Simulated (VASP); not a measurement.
# TcRh3 (Pm-3m) in VASP: notebook, part 2 of 2

VASP 6.6.1.

## (3) Relaxation of cell and atoms, PBEsol

This run uses another cell than the first one, of 13.85 Å³/atom.

File INCAR:

```
SYSTEM = TcRh3
PREC = Accurate
ENCUT = 600
EDIFF = 1E-6
ISMEAR = -1
SIGMA = 0.1
LREAL = .False.
LASPH = .True.
NELM = 60
ALGO = Normal
ISIF = 3
LWAVE = .False.
LCHARG = .False.
GGA = PS
IBRION = 2
NSW = 60
EDIFFG = -0.02
```

File KPOINTS:

```
regular mesh
0
Gamma
  7 7 7
  0 0 0
```

File POSCAR:

```
TcRh3
1.0
    3.8125000000      0.0000000000      0.0000000000
    0.0000000000      3.8125000000      0.0000000000
    0.0000000000      0.0000000000      3.8125000000
Rh Tc
3 1
Direct
    0.0000000000      0.0000000000      0.0000000000
    0.0000000000      0.5000000000      0.5000000000
    0.5000000000      0.0000000000      0.5000000000
    0.5000000000      0.5000000000      0.0000000000
```

Potentials or basis: VASP PAW PBE potentials, release 64 (Rh_pv, Tc_pv).

Launch:

```sh
> cat potpaw_PBE.64/Rh_pv/POTCAR potpaw_PBE.64/Tc_pv/POTCAR > POTCAR
> mpirun -np 1 vasp_std > vasp.out
```

OUTCAR:

```text
SYSTEM = TcRh3
   PREC = Accurate
   ENCUT = 600
   EDIFF = 1E-6
   ISMEAR = -1
   LREAL = .False.
   LASPH = .True.
   NELM = 60
   ISIF = 3
   GGA = PS
   IBRION = 2
   NSW = 60
   EDIFFG = -0.02

 ion  position               nearest neighbor table
   1  0.000  0.000  0.000-   2 2.70   3 2.70   4 2.70   2 2.70   3 2.70   2 2.70   4 2.70   2 2.70
                             3 2.70   4 2.70   3 2.70   4 2.70
   2  0.000  0.500  0.500-   1 2.70   3 2.70   4 2.70   1 2.70   4 2.70   1 2.70   3 2.70   1 2.70
                             3 2.70   4 2.70   4 2.70   3 2.70
   3  0.500  0.000  0.500-   1 2.70   2 2.70   4 2.70   1 2.70   4 2.70   2 2.70   4 2.70   4 2.70
                             1 2.70   2 2.70   1 2.70   2 2.70
   4  0.500  0.500  0.000-   1 2.70   2 2.70   3 2.70   2 2.70   3 2.70   1 2.70   3 2.70   3 2.70
                             1 2.70   2 2.70   2 2.70   1 2.70

  LATTYP: Found a simple cubic cell.
 ALAT       =     3.8125000000

  Lattice vectors:

 A1 = (   3.8125000000,   0.0000000000,   0.0000000000)
 A2 = (   0.0000000000,   3.8125000000,   0.0000000000)
 A3 = (   0.0000000000,   0.0000000000,   3.8125000000)

Analysis of symmetry for initial positions (statically):
=====================================================================
 Subroutine PRICEL returns:
 Original cell was already a primitive cell.

 Routine SETGRP: Setting up the symmetry group for a
 simple cubic supercell.

 Subroutine GETGRP returns: Found 48 space group operations
 (whereof 16 operations were pure point group operations)
 out of a pool of 48 trial point group operations.

The static configuration has the point symmetry D_4h.
 The point group associated with its full space group is O_h .

Analysis of symmetry for dynamics (positions and initial velocities):
=====================================================================
 Subroutine PRICEL returns:
 Original cell was already a primitive cell.

 Routine SETGRP: Setting up the symmetry group for a
 simple cubic supercell.

 Subroutine GETGRP returns: Found 48 space group operations
[... 112 lines left out ...]
   TEBEG  =    0.0;   TEEND  =   0.0 temperature during run
   PSTRESS=    0.0 pullay stress
   NELECT =      58.0000    total number of electrons
   NUPDOWN=      -1.0000    fix difference up-down
   EMIN   =  10.00;   EMAX   =-10.00  energy-range for DOS
   EFERMI =   0.00;   METHOD = LEGACY
   ISMEAR =    -1;   SIGMA  =   0.10  broadening in eV -4-tet -1-fermi 0-gaus
   EFERMI_NEDOS =   21; number of points for ismear=-14 and -15
   IALGO  =     38    algorithm
   IMIX   =      4    mixing-type and parameters
     AMIX     =   0.40;   BMIX     =  1.00
     AMIX_MAG =   1.60;   BMIX_MAG =  1.00
  volume/ion in A,a.u.               =      13.85        93.49
  Fermi-wavevector in a.u.,A,eV,Ry     =   1.662166  3.141038 37.590104  2.762795
  Thomas-Fermi vector in A             =   2.749103
   LORBIT       =      0    0 simple, 1 ext, 2 COOP (PROOUT), +10 PAW based schemes
   GGA     = PS    functional components
   LHFCALC =     F    Hartree Fock is set to
   AEXX    =    0.0000 exact exchange contribution
   IVDW    =     0    specifies the selected vdW correction
   LEPSILON=     F    determine dielectric tensor
   LRPA    =     F    only Hartree local field effects (RPA)
 conjugate gradient relaxation of ions
 non-spin polarized calculation
  energy-cutoff  :      600.00
  volume of cell :       55.42
 maximum number of plane-waves:      1870
   NGX = 15   NGY = 15   NGZ = 15

--------------------------------------- Ionic step        1  -------------------------------------------

 number of electron      58.0000013 magnetization

 Free energy of the ion-electron system (eV)
  ---------------------------------------------------
  ext. energy  EPLUGINS =         0.00000000
  ---------------------------------------------------
  free energy    TOTEN  =       -35.93546153 eV

  energy without entropy =      -35.76513494  energy(sigma->0) =      -35.85029824

------------------------ aborting loop because EDIFF is reached ----------------------------------------

  FORCE on cell =-STRESS in cart. coord.  units (eV):
  Direction    XX          YY          ZZ          XY          YZ          ZX
  --------------------------------------------------------------------------------------
  -------------------------------------------------------------------------------------
  Total       -2.0616429     -2.0616429     -2.0616429     -0.0000000     -0.0000000      0.0000000
  in kB      -59.6066151    -59.6066151    -59.6066151     -0.0000000     -0.0000000      0.0000000
  external PRESSURE =     -59.6066151 kB  Pullay stress =       0.0000000 kB
[... 63 lines left out ...]
--------------------------------------- Ionic step        3  -------------------------------------------

 number of electron      57.9999992 magnetization

 Free energy of the ion-electron system (eV)
  ---------------------------------------------------
  ext. energy  EPLUGINS =         0.00000000
  ---------------------------------------------------
  free energy    TOTEN  =       -35.95660325 eV

  energy without entropy =      -35.79143134  energy(sigma->0) =      -35.87401729

 E-fermi :  12.5648     XC(G=0): -14.2931

 val. band max:       12.5619875814   @ k =   0.4286   0.4286   0.4286
 cond. band min:      12.5676080782   @ k =   0.1429   0.1429   0.0000
 fundamental gap:      0.0056204968
 Fermi energy:        12.5647636342

 k-point     1 :       0.0000    0.0000    0.0000
  band No.  band energies     occupation
      1     -34.5387      2.00000
      2     -34.5387      2.00000
      3     -34.5387      2.00000
      4     -34.2355      2.00000
      5     -34.2355      2.00000
      6     -34.2355      2.00000
[... 760 lines left out ...]
  FREE ENERGIE OF THE ION-ELECTRON SYSTEM (eV)
  ---------------------------------------------------
  free  energy   TOTEN  =       -35.9566032494 eV

  energy  without entropy=      -35.7914313369  energy(sigma->0) =      -35.87401729

 reached required accuracy - stopping structural energy minimisation
```

OSZICAR:

```text
N       E                     dE             d eps       ncg     rms          rms(c)
DAV:   1     0.817576326366E+03    0.81758E+03   -0.38584E+04  1376   0.215E+03
DAV:   2    -0.558582490475E+01   -0.82316E+03   -0.81137E+03  1436   0.632E+02
DAV:   3    -0.381782907873E+02   -0.32592E+02   -0.31401E+02  1586   0.127E+02
[... 29 lines left out ...]
DAV:   5    -0.359552603932E+02   -0.89598E-02   -0.54426E-02  1406   0.157E+00    0.105E+00
DAV:   6    -0.359571609183E+02   -0.19005E-02   -0.19446E-02  1560   0.820E-01    0.259E-01
DAV:   7    -0.359566133839E+02    0.54753E-03   -0.32075E-03  1456   0.398E-01    0.914E-02
DAV:   8    -0.359566214754E+02   -0.80915E-05   -0.32294E-04  1468   0.118E-01    0.545E-02
DAV:   9    -0.359566035562E+02    0.17919E-04   -0.57461E-05  1426   0.576E-02    0.400E-03
DAV:  10    -0.359566032494E+02    0.30685E-06   -0.21588E-06  1034   0.941E-03
   3 F= -.35956603E+02 E0= -.35874017E+02  d E =-.211417E-01
```

CONTCAR:

```text
TcRh3
   1.00000000000000
     3.7873605675735571   -0.0000000000000000    0.0000000000000000
    -0.0000000000000000    3.7873605675735571    0.0000000000000000
    -0.0000000000000000   -0.0000000000000000    3.7873605675735571
  Rh              Tc
     3     1
Direct
     0.0000000000000000    0.0000000000000000    0.0000000000000000
     0.0000000000000000    0.5000000000000000    0.5000000000000000
     0.5000000000000000    0.0000000000000000    0.5000000000000000
     0.5000000000000000    0.5000000000000000    0.0000000000000000

  0.00000000E+00  0.00000000E+00  0.00000000E+00
  0.00000000E+00  0.00000000E+00  0.00000000E+00
  0.00000000E+00  0.00000000E+00  0.00000000E+00
  0.00000000E+00  0.00000000E+00  0.00000000E+00
```

It took 3 min on 1 thread of Intel Xeon 8259CL, shared host; peak memory 0.2 GiB.

Results:

```yaml
Free_energy: -35.9566 eV
Relaxed_volume: 13.58 Å³/atom
Relaxed_cell: a = 3.787 Å, b = 3.787 Å, c = 3.787 Å, α = 90.00°, β = 90.00°, γ = 90.00°
Space_group_after_relaxing_to_0.1_Å: Pm-3m (No. 221)
Energy_gained_by_relaxing: 5.3 meV/atom
Ionic_steps: 3
Pressure_after_relaxing: -0.1 GPa
Band_gap_on_the_k_mesh: zero (bands 29 and 30 overlap by 1.99 eV)
```

Step by step:
```csv
step,energy change (eV),largest force (eV/Å),pressure (GPa),volume (Å³)
1,0.0000,0.0000,-5.96,55.42
2,0.1477,0.0000,19.57,51.38
3,-0.0211,0.0000,-0.13,54.33
```

Final structure:
```yaml
crystal:
  lattice:
    - [3.78736, 0.00000, 0.00000]
    - [0.00000, 3.78736, 0.00000]
    - [0.00000, 0.00000, 3.78736]
  atoms:
    - { symbol: Rh, position: [0.00000, 0.00000, 0.00000] }
    - { symbol: Rh, position: [0.00000, 0.50000, 0.50000] }
    - { symbol: Rh, position: [0.50000, 0.00000, 0.50000] }
    - { symbol: Tc, position: [0.50000, 0.50000, 0.00000] }
```

Levels at points of the mesh, in eV from the Fermi level:
```
           k point  band 25  band 26  band 27  band 28  band 29  band 30  band 31  band 32  band 33  band 34
(0.00, 0.00, 0.00)     0.37     0.88     0.88     0.88     1.42     1.42     2.18     2.18     2.18     3.22
```

Caveat: the PAW data sets were made with another functional, which shifts forces and pressure a little.
